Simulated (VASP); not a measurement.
Level of theory: PBE GGA, VASP's PBE PAW potentials (set 64) (plane waves; VASP).

A VASP calculation is set up with these files.

**POSCAR**
```
MnF2
1
    4.7506937515    -0.0000000000     0.0000000000
    0.0000000000     4.7506937515     0.0000000000
    0.0000000000     0.0000000000     3.2559494853
Mn F
2 4
Direct
  0.0000000000   0.0000000000   0.0000000000
  0.5000000000   0.5000000000   0.5000000000
  0.3022446716   0.3022446716   0.0000000000
  0.8022446716   0.1977553284   0.5000000000
  0.1977553284   0.8022446716   0.5000000000
  0.6977553284   0.6977553284   0.0000000000
```

KPOINTS:
```
Automatic mesh
0
gamma
 5 5 7
```

### INCAR
```
SYSTEM=MnF2
PREC=Accurate; ENCUT=620; LREAL=F
LASPH=T
EDIFF=1E-6; NELM=100; ALGO=Normal
LMAXMIX=4
ISMEAR=0; SIGMA=0.05
GGA=PE
MAGMOM=4.5 -4.5 -0.0 2*0.0 -0.0
ISPIN=2
IBRION=2; NSW=40; ISIF=3
EDIFFG=-0.02; PSTRESS=100
LWAVE=F; LCHARG=F; LORBIT=10
```

POTCAR, in this order: Mn_pv F (PBE.64 set). Program: vasp_std.

Q: Predict the energy per atom (σ→0, without the pressure–volume term) and the cell moment.

A: 
```json
{
  "energy per atom (σ→0)": "-6.537 eV/atom",
  "cell_moment": "0.00 μB"
}
```

File OSZICAR:
```
...
DAV:   9    -0.392172129154E+02   -0.25137E+00   -0.11987E-01  3776   0.381E+00    0.940E-01
DAV:  10    -0.392199670825E+02   -0.27542E-02   -0.18700E-02  3216   0.926E-01    0.163E-01
DAV:  11    -0.392202181437E+02   -0.25106E-03   -0.56608E-04  3664   0.220E-01    0.621E-02
DAV:  12    -0.392204163364E+02   -0.19819E-03   -0.13295E-04  3400   0.880E-02    0.484E-02
DAV:  13    -0.392204448298E+02   -0.28493E-04   -0.24679E-05  3424   0.392E-02    0.992E-03
DAV:  14    -0.392204484437E+02   -0.36140E-05   -0.43672E-06  3048   0.177E-02    0.351E-03
DAV:  15    -0.392204487987E+02   -0.35495E-06   -0.45748E-07  1904   0.508E-03
   1 F= -.34633951E+02 E0= -.34633951E+02  d E =-.346340E+02  mag=    -0.0000
```

The compound is MnF2 in the rutile structure. It was relaxed first under an external pressure of 10 GPa. F and E0 in the last line of OSZICAR include the pressure–volume term, so they are enthalpies; the DAV lines give the energy without it.
